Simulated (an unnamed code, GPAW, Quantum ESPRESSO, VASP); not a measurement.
## As (P-1, 2 atoms in the cell) computed with different codes at matched settings

Self-consistent single point, at a second geometry (atoms moved at random). First geometry:

```
CELL_PARAMETERS angstrom
      3.68036    -1.88000     0.00000
      3.68036     1.88000     0.00000
      2.72002     0.00000     3.11142
ATOMIC_POSITIONS crystal
  As 0.22700 0.22700 0.22700
  As 0.77300 0.77300 0.77300
```

Second geometry:
```xyz
2
Lattice="3.6804 -1.8800 0.0000 3.6804 1.8800 0.0000 2.7200 0.0000 3.1114" Properties=species:S:1:pos:R:3 pbc="T T T"
As     2.3088    -0.0639     0.6681
As     7.7719     0.0639     2.4433
```

Shared settings, as the unnamed code writes them: kpoints.mp_grid.grid = 7 7 7; scf.occupations.method = fermi_dirac; scf.occupations.width = 0.05 eV. Potentials and cutoffs stand in the table.

| code | model | ΔF from the first geometry (meV/atom) | pressure (GPa) | largest force (eV/Å) | cutoff |
|---|---|---|---|---|---|
| GPAW | PBE, GPAW PAW datasets PBE (gpaw-data 1.0.1) | 30.4 | 3.64 | 0.932 | 550 eV |
| VASP | PBE, VASP's PBE PAW potentials (set 64) | 30.2 | 3.76 | 0.931 | 300 eV |
| Quantum ESPRESSO | PBE, PSlibrary PAW (PBE) pseudopotentials | 30.3 | 3.57 | 0.922 | 30 Ry |
| unnamed code | PBE, default PAW files | 29.7 | 3.42 | 0.884 | default |

The spread over the programs that give each value: ΔF from the first geometry within 0.7 meV/atom; pressure within 0.34 GPa; largest force within 0.048 eV/Å.

The unnamed code's pressure is given at a fixed set of plane waves, as the other plane-wave codes print theirs.

VASP's run is marked for a possible Pulay error in its stress at this cutoff; no cutoff test was made.

The starting cell has typed, rounded lattice constants, without a prior relaxation at this level. For this run, on top of that: atoms moved at random.

Left out of this page: CP2K, PySCF, Elk, FLEUR and SIESTA (not drawn, or without a comparable value).

Keys are those of the unnamed code.
